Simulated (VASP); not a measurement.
Calculation: PBEsol GGA, VASP's PBE PAW potentials (set 64) (plane waves; VASP).

The input files of a VASP run:

### INCAR
```
# general
SYSTEM   =  Pm
PREC     =  Accurate
ENCUT    =  400   # plane-wave cut-off (eV)
LREAL    =  .False.
LASPH    =  .True.   # aspherical one-centre terms
ICHARG   =  11

# electronic loop
EDIFF    =  1E-7   # SCF stop (eV)
NELM     =  100   # most electronic steps
ALGO     =  Normal   # blocked Davidson
LMAXMIX  =  6   # l cut-off of mixed one-centre charges

# smearing
ISMEAR   =  0
SIGMA    =  0.05

# functional
GGA      =  PS   # PBEsol

# output
LWAVE    =  .False.
LCHARG   =  .False.
LORBIT   =  11   # lm-projected
```

POSCAR:
```
Pm
1
   -2.0062537624     2.0062537624     2.0062537624
    2.0062537624    -2.0062537624     2.0062537624
    2.0062537624     2.0062537624    -2.0062537624
Pm
1
Direct
  0.0000000000   0.0000000000   1.0000000000
```

**KPOINTS**
```
k-points along high-symmetry lines
15
Line-mode
Reciprocal
  0.000000   0.000000   0.000000 ! GAMMA
  0.500000  -0.500000   0.500000 ! H

  0.500000  -0.500000   0.500000 ! H
  0.000000   0.000000   0.500000 ! N

  0.000000   0.000000   0.500000 ! N
  0.000000   0.000000   0.000000 ! GAMMA

  0.000000   0.000000   0.000000 ! GAMMA
  0.250000   0.250000   0.250000 ! P

  0.250000   0.250000   0.250000 ! P
  0.500000  -0.500000   0.500000 ! H

  0.250000   0.250000   0.250000 ! P
  0.000000   0.000000   0.500000 ! N
```

POTCAR, in this order: Pm_3 (PBE.64 set). Program: vasp_std. Read from the step before: CHGCAR.

The resulting files:

OSZICAR:
```
       N       E                     dE             d eps       ncg     rms          rms(c)
DAV:   1     0.147973626404E+02    0.14797E+02   -0.45720E+03  1652   0.835E+02
DAV:   2    -0.544608210245E+01   -0.20243E+02   -0.19757E+02  1942   0.134E+02
DAV:   3    -0.583935610827E+01   -0.39327E+00   -0.38289E+00  2229   0.150E+01
DAV:   4    -0.584177000949E+01   -0.24139E-02   -0.24052E-02  2150   0.997E-01
DAV:   5    -0.584178293498E+01   -0.12925E-04   -0.12923E-04  2114   0.517E-02
DAV:   6    -0.584178302918E+01   -0.94193E-07   -0.94295E-07  2083   0.390E-03
   1 F= -.58417830E+01 E0= -.58402683E+01  d E =-.302949E-02
```

OUTCAR:
```
 val. band max:        3.3458447206   @ k =   0.2143   0.2143   0.2857

 cond. band min:       3.3748362301   @ k =   0.3571  -0.0714   0.3571



 k-point     1 :       0.0000    0.0000    0.0000
  band No.  band energies     occupation
      1     -36.0253      2.00000
      2     -15.7144      2.00000
      3     -15.7144      2.00000
      4     -15.7144      2.00000
      5      -0.8534      2.00000
      6       4.9286      0.00000
      7       4.9286      0.00000
      8       4.9286      0.00000
      9       7.3097      0.00000

 k-point     2 :       0.0357   -0.0357    0.0357
  band No.  band energies     occupation
      1     -36.0217      2.00000
      2     -15.7377      2.00000
      3     -15.7241      2.00000
      4     -15.7241      2.00000
      5      -0.7690      2.00000
      6       4.9114      0.00000
      7       4.9114      0.00000
      8       4.9676      0.00000
      9       7.1485      0.00000

 k-point     3 :       0.0714   -0.0714    0.0714
  band No.  band energies     occupation
      1     -36.0110      2.00000
      2     -15.8040      2.00000
      3     -15.7527      2.00000
      4     -15.7527      2.00000
      5      -0.5225      2.00000
      6       4.8706      0.00000
      7       4.8706      0.00000
      8       5.0843      0.00000
      9       6.6595      0.00000

 k-point     4 :       0.1071   -0.1071    0.1071
  band No.  band energies     occupation
      1     -35.9940      2.00000
      2     -15.9032      2.00000
      3     -15.7989      2.00000
      4     -15.7989      2.00000
      5      -0.1338      2.00000
      6       4.8334      0.00000
      7       4.8334      0.00000
      8       5.2772      0.00000
      9       6.0312      0.00000

 k-point     5 :       0.1429   -0.1429    0.1429
  band No.  band energies     occupation
      1     -35.9718      2.00000
      2     -16.0215      2.00000
      3     -15.8608      2.00000
      4     -15.8608      2.00000
...
```

The 4f electrons are frozen in the core of the lanthanide potential, so 4f levels and their magnetism are missing. The run gives a metal: bands cross the Fermi level, and the "val. band max" and "cond. band min" in the OUTCAR are only the sampled levels next to it, not the edges of a gap. The density is held fixed in this step, so its total energy and stress have no physical meaning.

The structure was generated: Pm was put into the bcc type (Im-3m), which need not be its known phase. It was relaxed first.
